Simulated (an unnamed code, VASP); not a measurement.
# Cross-check of PtSeS between VASP and the unnamed code

One calculation is typed for both programs; each brings its own data sets. How far apart do they land? The cell is taken from a series of runs on this material, whose earlier steps may have relaxed, scaled, displaced or heated it; both programs get it as it stands.

Calculated with the unnamed code; plane waves, with VASP 6.6.1 beside it; PBEsol.

## Step 1: The starting structure

The cell holds 3 atoms: 1 Pt, 1 S and 1 Se. Cell: a = 3.616 Å, b = 3.562 Å, c = 30.000 Å, α = 90.0°, β = 90.0°, γ = 120.5°. Vacuum lies along c.

Coordinates:

```cif
data_structure
_symmetry_space_group_name_H-M 'P 1'
_symmetry_Int_Tables_number 1
_cell_length_a 3.6160
_cell_length_b 3.5619
_cell_length_c 30.0000
_cell_angle_alpha 90.000
_cell_angle_beta 90.000
_cell_angle_gamma 120.504
_cell_volume 332.91
loop_
_atom_site_label
_atom_site_type_symbol
_atom_site_fract_x
_atom_site_fract_y
_atom_site_fract_z
_atom_site_occupancy
Pt1 Pt 0.00018 0.00035 0.33377 1
S2 S 0.33559 0.67119 0.37413 1
Se3 Se 0.66423 0.32846 0.28877 1
```

## Step 2: VASP: zone-centre phonons, PBEsol, pair 1

Second derivatives magnify differences that forces hide, and they need a tight electronic threshold.

Lines of VASP's logs that name or quote its potential files are left out.

INCAR reads:

```
SYSTEM = PtSeS
PREC = Accurate
ENCUT = 500
EDIFF = 1E-08
NELM = 120
ISMEAR = 0
SIGMA = 0.01
LREAL = .FALSE.
ALGO = Normal
GGA = PS
NBANDS = 17
LASPH = .TRUE.
LORBIT = 11
LWAVE = .FALSE.
LCHARG = .FALSE.
ISIF = 2
IBRION = 8
GGA_COMPAT = .FALSE.
EFERMI = MIDGAP
NELMDL = -8
KPAR = 2
```

POSCAR reads:

```
PtSeS
1.0
    3.6159816608      0.0000000000      0.0000000000
   -1.8079908304      3.0689013383      0.0000000000
    0.0000000000      0.0000000000     30.0000000000
Pt S Se
1 1 1
Direct
    0.0001767974      0.0003535948      0.3337655205
    0.3355938356      0.6711876711      0.3741307966
    0.6642293670      0.3284587341      0.2887703496
```

KPOINTS reads:

```
Automatic mesh
0
Gamma
9 9 1
0 0 0
```

Potentials, in the order of the species: Pt, S and Se (PBE family, release 64).

On the command line:

```bash
$ mpirun -np 2 vasp_std
```

Numbers of over 12 decimals in the logs are rounded to 6 here.

The program printed:

```text
[banner, memory and clock lines left out]
running    2 mpi-ranks, on    1 nodes
 distrk:  each k-point on    1 cores,    2 groups
 distr:  one band on    1 cores,    1 groups

 POSCAR found type information on POSCAR PtS Se
 POSCAR found :  3 types and       3 ions
|                                                                             |
|               ----> ADVICE to this user running VASP <----                  |
|                                                                             |
|     You enforced a specific xc type in the INCAR file but a different       |
|     [... a line on the potential file left out ...]
|     I HOPE YOU KNOW WHAT YOU ARE DOING!                                     |
|                                                                             |

 LDA part: xc-table for (Slater+PW92), standard interpolation
 POSCAR, INCAR and KPOINTS ok, starting setup
 FFT: planning ... GRIDC
 FFT: planning ... GRID_SOFT
 FFT: planning ... GRID
 WAVECAR not read
 entering main loop
       N       E                     dE             d eps       ncg     rms          rms(c)
DAV:   1     0.172104369425E+03    0.17210E+03   -0.67208E+03   858   0.876E+02
DAV:   2     0.143310458783E+01   -0.17067E+03   -0.16168E+03  1444   0.161E+02
DAV:   3    -0.171482853550E+02   -0.18581E+02   -0.18473E+02  1068   0.685E+01
DAV:   4    -0.174518140405E+02   -0.30353E+00   -0.30309E+00  1132   0.105E+01
DAV:   5    -0.174577717748E+02   -0.59577E-02   -0.59566E-02  1230   0.139E+00
DAV:   6    -0.174579925158E+02   -0.22074E-03   -0.22074E-03  1223   0.251E-01
DAV:   7    -0.174580007036E+02   -0.81878E-05   -0.81878E-05  1246   0.419E-02
DAV:   8    -0.174580010654E+02   -0.36175E-06   -0.36168E-06  1217   0.785E-03    0.160E+01
DAV:   9    -0.165145612075E+02    0.94344E+00   -0.59519E+00  1032   0.227E+01    0.889E+00
DAV:  10    -0.163865473387E+02    0.12801E+00   -0.17633E+00   942   0.133E+01    0.383E+00
DAV:  11    -0.162991040352E+02    0.87443E-01   -0.18635E-01  1106   0.458E+00    0.866E-01
DAV:  12    -0.162963529043E+02    0.27511E-02   -0.39637E-02  1238   0.154E+00    0.230E-01
DAV:  13    -0.162964068249E+02   -0.53921E-04   -0.32301E-03  1061   0.418E-01    0.163E-01
DAV:  14    -0.162964582137E+02   -0.51389E-04   -0.51868E-04  1221   0.126E-01    0.826E-02
[...]
DAV:  25    -0.162965352901E+02   -0.11277E-05   -0.18617E-08   881   0.421E-04    0.240E-04
DAV:  26    -0.162965356204E+02   -0.33023E-06   -0.12467E-09   966   0.166E-04    0.992E-05
DAV:  27    -0.162965360092E+02   -0.38881E-06   -0.52023E-09   884   0.227E-04    0.149E-04
DAV:  28    -0.162965360516E+02   -0.42405E-07   -0.27784E-10   998   0.129E-04    0.197E-05
DAV:  29    -0.162965361475E+02   -0.95900E-07   -0.51325E-10   801   0.725E-05    0.187E-05
DAV:  30    -0.162965361782E+02   -0.30688E-07    0.20246E-10   885   0.365E-05    0.183E-05
DAV:  31    -0.162965361942E+02   -0.15987E-07    0.31847E-10   895   0.254E-05    0.152E-05
DAV:  32    -0.162965362006E+02   -0.64069E-08    0.36555E-10   884   0.219E-05
   1 F= -.16296536E+02 E0= -.16296536E+02  d E =0.000000E+00
 Linear response reoptimize wavefunctions to high precision
DAV:   1    -0.162965362029E+02   -0.23563E-08    0.38055E-10   917   0.926E-06
DAV:   2    -0.162965362029E+02   -0.10914E-10    0.37940E-10   905   0.249E-06
 Linear response DOF=           9
 Linear response progress:
  Degree of freedom:   1/  9
       N       E                     dE             d eps       ncg     rms          rms(c)
RMM:   1    -0.252691619699E+00   -0.25269E+00   -0.25138E-01  2555   0.336E+00
RMM:   2    -0.244240126789E+00    0.84515E-02   -0.82537E-03  2165   0.547E-01    0.232E-01
RMM:   3    -0.243932382373E+00    0.30774E-03   -0.57506E-04  2151   0.143E-01    0.139E-01
RMM:   4    -0.244457194850E+00   -0.52481E-03   -0.94862E-04  2246   0.167E-01    0.258E-02
RMM:   5    -0.244422278196E+00    0.34917E-04   -0.72419E-05  2284   0.534E-02    0.101E-02
[...]
Degree of freedom:   4/  9
       N       E                     dE             d eps       ncg     rms          rms(c)
RMM:   1    -0.995139610244E-01   -0.99514E-01    0.22102E-02  3394   0.203E+00
RMM:   2    -0.974765592492E-01    0.20374E-02   -0.27733E-03  2277   0.321E-01    0.155E-01
RMM:   3    -0.975435288717E-01   -0.66970E-04   -0.98913E-05  2268   0.661E-02    0.849E-02
RMM:   4    -0.976946811647E-01   -0.15115E-03   -0.32954E-05  2361   0.387E-02    0.106E-02
RMM:   5    -0.976721438983E-01    0.22537E-04    0.83575E-07  2485   0.808E-03    0.409E-03
RMM:   6    -0.976545171146E-01    0.17627E-04   -0.56127E-07  2490   0.311E-03    0.121E-03
RMM:   7    -0.976611048878E-01   -0.65878E-05   -0.33732E-07  2476   0.113E-03    0.271E-04
RMM:   8    -0.976614044612E-01   -0.29957E-06    0.24493E-08  2550   0.303E-04    0.100E-04
RMM:   9    -0.976612731037E-01    0.13136E-06    0.40711E-09  2540   0.101E-04    0.499E-05
RMM:  10    -0.976612311553E-01    0.41948E-07    0.25433E-08  2454   0.960E-05    0.103E-05
RMM:  11    -0.976613091798E-01   -0.78025E-07   -0.72388E-08  2648   0.333E-05    0.688E-06
RMM:  12    -0.976613473885E-01   -0.38209E-07   -0.67373E-10  2500   0.262E-05    0.359E-06
RMM:  13    -0.976613593327E-01   -0.11944E-07    0.14664E-08  2487   0.253E-05    0.799E-07
[...]
RMM:   3    -0.140606138119E+00    0.23067E-03   -0.28560E-04  1503   0.865E-02    0.150E-01
RMM:   4    -0.140546358591E+00    0.59780E-04   -0.16828E-04  1510   0.740E-02    0.329E-02
RMM:   5    -0.140556820773E+00   -0.10462E-04   -0.51418E-05  1522   0.380E-02    0.950E-03
RMM:   6    -0.140576877561E+00   -0.20057E-04   -0.16434E-06  1519   0.664E-03    0.418E-03
RMM:   7    -0.140584195490E+00   -0.73179E-05   -0.46354E-07  1538   0.341E-03    0.166E-03
RMM:   8    -0.140586936171E+00   -0.27407E-05   -0.10352E-07  1529   0.160E-03    0.531E-04
RMM:   9    -0.140586729447E+00    0.20672E-06    0.42615E-09  1525   0.844E-04    0.271E-04
RMM:  10    -0.140589062158E+00   -0.23327E-05    0.20713E-07  1559   0.352E-04    0.157E-04
RMM:  11    -0.140592905682E+00   -0.38435E-05    0.70480E-07  1537   0.462E-04    0.755E-05
RMM:  12    -0.140593728987E+00   -0.82331E-06    0.61197E-07  1608   0.261E-04    0.488E-05
RMM:  13    -0.140594302701E+00   -0.57371E-06   -0.67991E-08  1577   0.162E-04    0.275E-05
RMM:  14    -0.140594490340E+00   -0.18764E-06   -0.21922E-07  1644   0.139E-04    0.146E-05
RMM:  15    -0.140594535329E+00   -0.44989E-07   -0.13002E-07  1639   0.622E-05    0.858E-06
RMM:  16    -0.140594535153E+00    0.17593E-09    0.12676E-07  1664   0.675E-05    0.404E-06
RMM:  17    -0.140594553862E+00   -0.18709E-07    0.40168E-08  1590   0.291E-05    0.273E-06
RMM:  18    -0.140594568841E+00   -0.14980E-07    0.90603E-08  1621   0.340E-05    0.125E-06
RMM:  19    -0.140594576543E+00   -0.77014E-08    0.12221E-07  1558   0.248E-05    0.104E-06
RMM:  20    -0.140594580330E+00   -0.37876E-08    0.75757E-08  1571   0.261E-05    0.773E-07
 first order change of Fermi-energy  -0.87193E+00
 force on displaced ion       2 direction 3 :   0.000  -0.069 -10.912
 Linear response progress:
  Degree of freedom:   7/  9
       N       E                     dE             d eps       ncg     rms          rms(c)
RMM:   1    -0.746319455838E-01   -0.74632E-01    0.55607E-02  3409   0.149E+00
RMM:   2    -0.740491625279E-01    0.58278E-03   -0.24962E-03  2233   0.246E-01    0.113E-01
RMM:   3    -0.740585726542E-01   -0.94101E-05   -0.11163E-04  2304   0.546E-02    0.645E-02
RMM:   4    -0.741169327259E-01   -0.58360E-04   -0.47764E-05  2426   0.355E-02    0.602E-03
RMM:   5    -0.741022447373E-01    0.14688E-04   -0.35466E-06  2522   0.630E-03    0.235E-03
RMM:   6    -0.740931156513E-01    0.91291E-05   -0.34773E-07  2497   0.237E-03    0.399E-04
RMM:   7    -0.740946068511E-01   -0.14912E-05    0.85519E-08  2536   0.701E-04    0.143E-04
RMM:   8    -0.740949540947E-01   -0.34724E-06    0.26840E-08  2562   0.235E-04    0.653E-05
RMM:   9    -0.740949227381E-01    0.31357E-07    0.29591E-08  2542   0.879E-05    0.332E-05
RMM:  10    -0.740948972741E-01    0.25464E-07    0.25239E-08  2467   0.657E-05    0.819E-06
RMM:  11    -0.740949061289E-01   -0.88548E-08    0.96641E-09  2641   0.265E-05    0.440E-06
 first order change of Fermi-energy  -0.69640E-03
 force on displaced ion       3 direction 1 :  -9.611  -0.002   0.001
 Linear response progress:
  Degree of freedom:   8/  9
       N       E                     dE             d eps       ncg     rms          rms(c)
RMM:   1    -0.741246504241E-01   -0.74125E-01    0.54372E-02  2065   0.149E+00
RMM:   2    -0.735980471854E-01    0.52660E-03   -0.24615E-03  1368   0.244E-01    0.111E-01
RMM:   3    -0.736081001523E-01   -0.10053E-04   -0.10025E-04  1426   0.528E-02    0.635E-02
RMM:   4    -0.736620206176E-01   -0.53920E-04   -0.33040E-05  1486   0.349E-02    0.664E-03
RMM:   5    -0.736543588146E-01    0.76618E-05   -0.20933E-06  1549   0.747E-03    0.370E-03
RMM:   6    -0.736451036590E-01    0.92552E-05   -0.46519E-07  1533   0.334E-03    0.111E-03
RMM:   7    -0.736420663902E-01    0.30373E-05   -0.97461E-08  1545   0.119E-03    0.285E-04
RMM:   8    -0.736431304637E-01   -0.10641E-05   -0.12044E-08  1557   0.513E-04    0.107E-04
RMM:   9    -0.736432511494E-01   -0.12069E-06   -0.18620E-08  1554   0.186E-04    0.439E-05
RMM:  10    -0.736431474999E-01    0.10365E-06   -0.17079E-08  1561   0.706E-05    0.227E-05
RMM:  11    -0.736431340938E-01    0.13406E-07   -0.69012E-09  1532   0.564E-05    0.524E-06
RMM:  12    -0.736431503073E-01   -0.16214E-07   -0.12875E-08  1610   0.229E-05    0.300E-06
RMM:  13    -0.736431583054E-01   -0.79981E-08   -0.94131E-09  1535   0.196E-05    0.943E-07
 first order change of Fermi-energy  -0.41080E+00
 force on displaced ion       3 direction 2 :  -0.000  -9.780  -0.056
 Linear response progress:
  Degree of freedom:   9/  9
       N       E                     dE             d eps       ncg     rms          rms(c)
RMM:   1    -0.119149030036E+00   -0.11915E+00    0.53766E-02  1962   0.145E+00
RMM:   2    -0.118429947259E+00    0.71908E-03   -0.21684E-03  1373   0.252E-01    0.187E-01
RMM:   3    -0.118219909663E+00    0.21004E-03   -0.20354E-04  1545   0.699E-02    0.115E-01
RMM:   4    -0.118176582311E+00    0.43327E-04   -0.19028E-04  1551   0.621E-02    0.435E-02
RMM:   5    -0.118137804647E+00    0.38778E-04   -0.57460E-05  1530   0.327E-02    0.109E-02
RMM:   6    -0.118154822402E+00   -0.17018E-04   -0.30073E-06  1514   0.103E-02    0.479E-03
RMM:   7    -0.118159445943E+00   -0.46235E-05   -0.44058E-07  1543   0.345E-03    0.143E-03
RMM:   8    -0.118162754605E+00   -0.33087E-05   -0.39942E-08  1535   0.110E-03    0.673E-04
RMM:   9    -0.118164797842E+00   -0.20432E-05   -0.12957E-08  1532   0.108E-03    0.338E-04
RMM:  10    -0.118168293057E+00   -0.34952E-05    0.12519E-07  1512   0.520E-04    0.201E-04
RMM:  11    -0.118172895954E+00   -0.46029E-05    0.32503E-07  1579   0.701E-04    0.135E-04
RMM:  12    -0.118173743858E+00   -0.84790E-06   -0.26811E-07  1632   0.328E-04    0.626E-05
RMM:  13    -0.118174254200E+00   -0.51034E-06   -0.49155E-10  1608   0.215E-04    0.335E-05
RMM:  14    -0.118174386526E+00   -0.13233E-06   -0.24641E-07  1670   0.208E-04    0.259E-05
RMM:  15    -0.118174425034E+00   -0.38508E-07   -0.37818E-08  1651   0.955E-05    0.111E-05
RMM:  16    -0.118174458374E+00   -0.33340E-07   -0.12376E-07  1647   0.672E-05    0.487E-06
RMM:  17    -0.118174470885E+00   -0.12511E-07    0.14871E-08  1618   0.396E-05    0.408E-06
RMM:  18    -0.118174484904E+00   -0.14019E-07   -0.72903E-10  1619   0.384E-05    0.184E-06
RMM:  19    -0.118174493474E+00   -0.85697E-08   -0.11247E-09  1551   0.282E-05    0.182E-06
 first order change of Fermi-energy  -0.32630E+00
 force on displaced ion       3 direction 3 :   0.000  -0.059 -11.007
 Linear response finished
```

Parts of OUTCAR (step 2):

```text
ion  position               nearest neighbor table
   1  0.000  0.000  0.334-   2 2.39   2 2.40   2 2.40   3 2.46   3 2.47   3 2.47
   2  0.336  0.671  0.374-   1 2.39   1 2.40   1 2.40
   3  0.664  0.328  0.289-   1 2.46   1 2.47   1 2.47

  LATTYP: Found a base centered orthorhombic cell.
 ALAT       =     3.6159816608
 B/A-ratio  =     1.6974097914
 C/A-ratio  =     8.2965022542

 Subroutine GETGRP returns: Found  2 space group operations
 (whereof  2 operations were pure point group operations)

The static configuration has the point symmetry C_1h.

 Found     25 irreducible k-points:

   k-points           NKPTS =     25   k-points in BZ     NKDIM =     25   number of bands    NBANDS=     17

   dimension x,y,z NGX =    28 NGY =   28 NGZ =  224
   dimension x,y,z NGXF=    56 NGYF=   56 NGZF=  448

   ENCUT  =  500.0 eV  36.75 Ry    6.06 a.u.   6.59  6.49 54.70*2*pi/ulx,y,z

   NELECT =      22.0000    total number of electrons

 k-points in reciprocal lattice and weights: Automatic mesh
   0.00000000  0.00000000  0.00000000       0.012
   0.11111111  0.00000000  0.00000000       0.049
   0.22222222  0.00000000  0.00000000       0.049
   0.33333333  0.00000000  0.00000000       0.049
   0.44444444  0.00000000  0.00000000       0.049
   0.00000000  0.11111111  0.00000000       0.025
   0.11111111  0.11111111  0.00000000       0.049
   0.22222222  0.11111111  0.00000000       0.049
   0.33333333  0.11111111  0.00000000       0.049
[...]
0.00000000  0.44444444  0.00000000       0.025
   0.11111111  0.44444444  0.00000000       0.025

 average (electrostatic) potential at core
       1 -77.9694       2 -95.1904       3 -61.8685

  Total        0.2761410      1.0676770     -0.0279726      0.0000000     -0.0003824      0.0000000
  in kB        1.3289574      5.1383074     -0.1346212      0.0000000     -0.0018404      0.0000000
  external PRESSURE =       2.1108812 kB  Pullay stress =       0.0000000 kB

  energy-cutoff  :      500.00
  volume of cell :      332.91
      direct lattice vectors                 reciprocal lattice vectors
     3.615981661  0.000000000  0.000000000     0.276550075  0.162924755  0.000000000
    -1.807990830  3.068901338  0.000000000     0.000000000  0.325849511  0.000000000
     0.000000000  0.000000000 30.000000000     0.000000000  0.000000000  0.033333333

 POSITION                                       TOTAL-FORCE (eV/Angst)
 -----------------------------------------------------------------------------------
      0.00000      0.00109     10.01297         0.000000      0.000135      0.024869
      0.00000      2.05981     11.22392         0.000000     -0.000236     -0.015498
      1.80799      1.00801      8.66311         0.000000      0.000101     -0.009370
 -----------------------------------------------------------------------------------
    total drift:                               -0.000000     -0.000061     -0.000093

 Eigenvectors and eigenvalues of the dynamical matrix
 ----------------------------------------------------

   1 f  =    9.697799 THz    60.933066 2PiTHz  323.483743 cm-1    40.106855 meV
             X         Y         Z           dx          dy          dz
      0.000000  0.001085 10.012966    -0.000000   -0.022597   -0.351091
      0.000000  2.059809 11.223924     0.000000    0.048579    0.933796
      1.807991  1.008007  8.663110     0.000000    0.004466   -0.043237

   2 f  =    9.114983 THz    57.271128 2PiTHz  304.043109 cm-1    37.696524 meV
             X         Y         Z           dx          dy          dz
      0.000000  0.001085 10.012966    -0.000000   -0.433224    0.018438
      0.000000  2.059809 11.223924     0.000000    0.892668   -0.050385
      1.807991  1.008007  8.663110     0.000000    0.112129    0.003047

   3 f  =    8.933987 THz    56.133898 2PiTHz  298.005743 cm-1    36.947986 meV
             X         Y         Z           dx          dy          dz
      0.000000  0.001085 10.012966    -0.432923    0.000000    0.000000
      0.000000  2.059809 11.223924     0.894633   -0.000000   -0.000000
      1.807991  1.008007  8.663110     0.110498    0.000000    0.000000

   4 f  =    6.767057 THz    42.518676 2PiTHz  225.724739 cm-1    27.986288 meV
             X         Y         Z           dx          dy          dz
      0.000000  0.001085 10.012966    -0.000000   -0.016667   -0.488506
      0.000000  2.059809 11.223924    -0.000000   -0.013420   -0.143737
      1.807991  1.008007  8.663110     0.000000    0.034826    0.859669

   5 f  =    6.328806 THz    39.765061 2PiTHz  211.106248 cm-1    26.173827 meV
             X         Y         Z           dx          dy          dz
      0.000000  0.001085 10.012966     0.000000    0.417377   -0.019414
      0.000000  2.059809 11.223924     0.000000    0.309606   -0.007594
      1.807991  1.008007  8.663110    -0.000000   -0.853386    0.035195

   6 f  =    6.278474 THz    39.448816 2PiTHz  209.427351 cm-1    25.965670 meV
             X         Y         Z           dx          dy          dz
      0.000000  0.001085 10.012966     0.418528   -0.000000    0.000000
      0.000000  2.059809 11.223924     0.308055   -0.000000   -0.000000
      1.807991  1.008007  8.663110    -0.854363    0.000000   -0.000000

   7 f/i=    0.000522 THz     0.003281 2PiTHz    0.017417 cm-1     0.002159 meV
             X         Y         Z           dx          dy          dz
      0.000000  0.001085 10.012966     0.000000   -0.760850    0.241719
      0.000000  2.059809 11.223924     0.000000   -0.308438    0.097951
      1.807991  1.008007  8.663110     0.000000   -0.484049    0.153777

   8 f/i=    0.000889 THz     0.005583 2PiTHz    0.029639 cm-1     0.003675 meV
             X         Y         Z           dx          dy          dz
      0.000000  0.001085 10.012966     0.798380    0.000000   -0.000000
      0.000000  2.059809 11.223924     0.323627    0.000000   -0.000000
      1.807991  1.008007  8.663110     0.507793    0.000000   -0.000000

   9 f/i=    0.001050 THz     0.006600 2PiTHz    0.035039 cm-1     0.004344 meV
             X         Y         Z           dx          dy          dz
      0.000000  0.001085 10.012966    -0.000000   -0.241727   -0.760889
      0.000000  2.059809 11.223924    -0.000000   -0.098052   -0.308502
      1.807991  1.008007  8.663110    -0.000000   -0.153701   -0.483946

 ELASTIC MODULI CONTR FROM IONIC RELAXATION (kBar)
 Direction    XX          YY          ZZ          XY          YZ          ZX
 --------------------------------------------------------------------------------
 XX        -186.9259    -94.8826   -170.1905     -0.0000     83.8793      0.0000
 YY         -94.8826   -201.7648   -172.6571     -0.0000    -95.5330      0.0000
 ZZ        -170.1905   -172.6571   -204.1896     -0.0000     -1.0720      0.0000
 XY          -0.0000     -0.0000     -0.0000    -49.2585      0.0000     84.2034
 YZ          83.8793    -95.5330     -1.0720      0.0000   -162.3155     -0.0000
 ZX           0.0000      0.0000      0.0000     84.2034     -0.0000   -144.3831
 --------------------------------------------------------------------------------
```

(Part 1 of 2 ends here.)

[Lines on the potential files, build, host, timing and source positions are cut from VASP's logs without a mark.]

[Logs are printed without paths, hosts, clocks, repeated set-up lines and the standing remarks that a program may print on its own settings, such as how far it seeks lower states.]

[Hosts, paths, dates, database ids (printed as entryN), source tags and the programs' standing remarks are cut or masked in the printed files.]

[VASP runs that did not converge can be left out without a line of their own.]
